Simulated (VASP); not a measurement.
All values below come from SCAN meta-GGA, VASP's PBE PAW potentials (set 64) (plane waves; VASP).

VASP ran on this input.

### KPOINTS
```
Automatic
0
Gamma
10 10 10
0 0 0
```

### POSCAR
```
YbSe
1
    0.0000000000     2.9095091888     2.9095091888
    2.9095091888     0.0000000000     2.9095091888
    2.9095091888     2.9095091888     0.0000000000
Yb Se
1 1
Direct
  0.5000000000   0.5000000000   0.5000000000
  0.0000000000   0.0000000000   0.0000000000
```

INCAR:
```
ALGO = Normal
CSHIFT = 0.1
EDIFF = 1E-7
ENCUT = 400
ISMEAR = 0
LASPH = .TRUE.
LCHARG = .FALSE.
LMAXMIX = 6
LMIXTAU = .TRUE.
LOPTICS = .TRUE.
LPEAD = .TRUE.
LREAL = .FALSE.
LWAVE = .FALSE.
METAGGA = SCAN
NBANDS = 33
NEDOS = 1001
NELM = 100
PREC = Accurate
SIGMA = 0.01
SYSTEM = YbSe
```

POTCAR, in this order: Yb_2 Se (PBE.64 set). Program: vasp_std.

What will the output report for the number of irreducible k-points (NKPTS), largest plane-wave count, number of space-group operations, FFT grid (NGX, NGY, NGZ)?

| Quantity | Result |
|---|---|
| number of irreducible k-points (NKPTS) | 47 |
| largest plane-wave count | 934 |
| number of space-group operations | 48 |
| FFT grid (NGX, NGY, NGZ) | 28 × 28 × 28 |

The structure comes from a measured YbSe entry (Fm-3m) of the Crystallography Open Database, whose conditions weren't checked. It was relaxed first, which changed the volume by -6 %. The 4f electrons are frozen in the core of the lanthanide potential, so the filled 4f levels of divalent Yb, which can set the real gap, are missing.
